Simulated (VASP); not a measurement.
Here is the system:

```xyz
2
Lattice="3.7134 0.0000 0.0000 -1.8567 3.2159 0.0000 0.0000 0.0000 5.6880" Properties=species:S:1:pos:R:3 pbc="T T T"
Dy     0.0000     2.1440     1.4220
Dy     1.8567     1.0720     4.2660
```

Level of theory: PBE GGA, VASP's PBE PAW potentials (set 64) (plane waves; VASP 6.6.1). Run with 300 eV cut-off, 10×10×6 Γ-centred mesh, Gaussian smearing of 0.20 eV, potentials Dy.

The run has a spin-polarised start with both site moments parallel (ferromagnetic), the 4f electrons in the valence, no Hubbard U and no spin–orbit coupling.

Q: What does the run give for the cell moment, energy per atom (σ→0), band gap (on the k-mesh) with the smallest direct gap where there is one?

A: 
- band gap (on the k-mesh) = none (metal, semimetal or under 0.01 eV)
- cell moment = 9.74 μB
- energy per atom (σ→0) = -7.812 eV/atom

Q: Give the moment on each site (PAW-sphere projection).

A: 
| site | moment (μB) |
|---|---|
| Dy1 | 4.63 |
| Dy2 | 4.63 |

Total energies compare only between runs with the same potentials, cut-off and functional.

The structure comes from a computed database's Dy entry; how it stands against other phases isn't given here. The cell was not relaxed at this level.

The moments are spin only: dysprosium's large orbital moment is missing. Plain PBE also leaves partly filled 4f bands at the Fermi level, whereas the 4f shell of real dysprosium is localised, so neither the moments nor the bands near the Fermi level should be read as those of the real metal.
